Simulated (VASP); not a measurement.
Data:

```yaml
crystal:
  lattice:
    - [11.56740, 0.00000, 0.00000]
    - [0.00000, 11.56740, 0.00000]
    - [0.00000, 0.00000, 11.56740]
  atoms:
    - { symbol: Ge, position: [0.49806, 0.99888, 0.99879] }
    - { symbol: Ge, position: [0.62586, 0.12410, 0.12405] }
    - { symbol: Ge, position: [0.75180, 0.24824, 0.99908] }
    - { symbol: Ge, position: [0.87571, 0.37423, 0.12425] }
    - { symbol: Ge, position: [0.75180, 0.99909, 0.24812] }
    - { symbol: Ge, position: [0.87567, 0.12426, 0.37413] }
    - { symbol: Ge, position: [0.99977, 0.99971, 0.99966] }
    - { symbol: Ge, position: [0.12815, 0.12333, 0.12325] }
    - { symbol: Ge, position: [0.25254, 0.24920, 0.99983] }
    - { symbol: Ge, position: [0.38077, 0.37230, 0.12861] }
    - { symbol: Ge, position: [0.49902, 0.50072, 0.00150] }
    - { symbol: Ge, position: [0.62742, 0.61896, 0.12868] }
    - { symbol: Ge, position: [0.75061, 0.74722, 0.99988] }
    - { symbol: Ge, position: [0.87641, 0.87152, 0.12341] }
    - { symbol: Ge, position: [0.25252, 0.99988, 0.24913] }
    - { symbol: Ge, position: [0.38074, 0.12862, 0.37234] }
    - { symbol: Ge, position: [0.51553, 0.25703, 0.25705] }
    - { symbol: Ge, position: [0.74210, 0.48375, 0.25752] }
    - { symbol: Ge, position: [0.87093, 0.61886, 0.37224] }
    - { symbol: Ge, position: [0.49899, 0.00150, 0.50073] }
    - { symbol: Ge, position: [0.62742, 0.12871, 0.61891] }
    - { symbol: Ge, position: [0.74224, 0.25747, 0.48384] }
    - { symbol: Ge, position: [0.87091, 0.37237, 0.61888] }
    - { symbol: Ge, position: [0.75062, 0.00000, 0.74723] }
    - { symbol: Ge, position: [0.87640, 0.12350, 0.87154] }
    - { symbol: Ge, position: [0.00111, 0.50183, 0.99881] }
    - { symbol: Ge, position: [0.12996, 0.62084, 0.12887] }
    - { symbol: Ge, position: [0.24862, 0.75115, 0.00337] }
    - { symbol: Ge, position: [0.37896, 0.87000, 0.12875] }
    - { symbol: Ge, position: [0.00084, 0.24807, 0.24805] }
    - { symbol: Ge, position: [0.12438, 0.37322, 0.37328] }
    - { symbol: Ge, position: [0.25712, 0.49745, 0.25880] }
    - { symbol: Ge, position: [0.38655, 0.61374, 0.39608] }
    - { symbol: Ge, position: [0.50244, 0.74297, 0.25853] }
    - { symbol: Ge, position: [0.62637, 0.87571, 0.37323] }
    - { symbol: Ge, position: [0.00109, 0.99894, 0.50181] }
    - { symbol: Ge, position: [0.12996, 0.12892, 0.62088] }
    - { symbol: Ge, position: [0.25718, 0.25879, 0.49750] }
    - { symbol: Ge, position: [0.38671, 0.39628, 0.61352] }
    - { symbol: Ge, position: [0.60401, 0.61408, 0.61387] }
    - { symbol: Ge, position: [0.74109, 0.74301, 0.49723] }
    - { symbol: Ge, position: [0.87100, 0.86999, 0.62083] }
    - { symbol: Ge, position: [0.24858, 0.00337, 0.75116] }
    - { symbol: Ge, position: [0.37893, 0.12881, 0.86990] }
    - { symbol: Ge, position: [0.50246, 0.25864, 0.74290] }
    - { symbol: Ge, position: [0.62632, 0.37327, 0.87567] }
    - { symbol: Ge, position: [0.74099, 0.49733, 0.74292] }
    - { symbol: Ge, position: [0.87097, 0.62080, 0.86993] }
    - { symbol: Ge, position: [0.99990, 0.74719, 0.24917] }
    - { symbol: Ge, position: [0.12675, 0.87306, 0.37470] }
    - { symbol: Ge, position: [0.99815, 0.50059, 0.50054] }
    - { symbol: Ge, position: [0.12321, 0.62646, 0.62642] }
    - { symbol: Ge, position: [0.25027, 0.74950, 0.50268] }
    - { symbol: Ge, position: [0.37313, 0.87656, 0.62653] }
    - { symbol: Ge, position: [0.99993, 0.24927, 0.74721] }
    - { symbol: Ge, position: [0.12684, 0.37476, 0.87296] }
    - { symbol: Ge, position: [0.25037, 0.50274, 0.74935] }
    - { symbol: Ge, position: [0.37317, 0.62654, 0.87649] }
    - { symbol: Ge, position: [0.49704, 0.74973, 0.74967] }
    - { symbol: Ge, position: [0.62520, 0.87312, 0.87305] }
    - { symbol: Ge, position: [0.99644, 0.75106, 0.75108] }
    - { symbol: Ge, position: [0.12497, 0.87454, 0.87456] }
    - { symbol: O, position: [0.46974, 0.53164, 0.53115] }
```

Method: PBE GGA, VASP's PBE PAW potentials (set 64) (plane waves; VASP). Run with PREC = Normal, LREAL = Auto, ISYM = 0, 400 eV cut-off, 1×1×1 Γ-centred mesh, Gaussian smearing of 0.050 eV, potentials Ge O. Starting moments (MAGMOM): 63*0.0317. The cell's moment is fixed (NUPDOWN = 2).

The supercell is sampled at Γ alone, which is coarse: total energies, pressure and levels can be off, energies of defects by several tenths of an eV.

**Question.** Estimate the cell moment, energy per atom (σ→0).

**Answer.** 
```
Property                       Result
---------------------  --------------
cell moment                   2.00 μB
energy per atom (σ→0)  -4.386 eV/atom
```

Only differences to runs with the same potentials and settings are physical.

The cell is a supercell with a defect, built from Ge (diamond): O_Ge-vac_Ge.
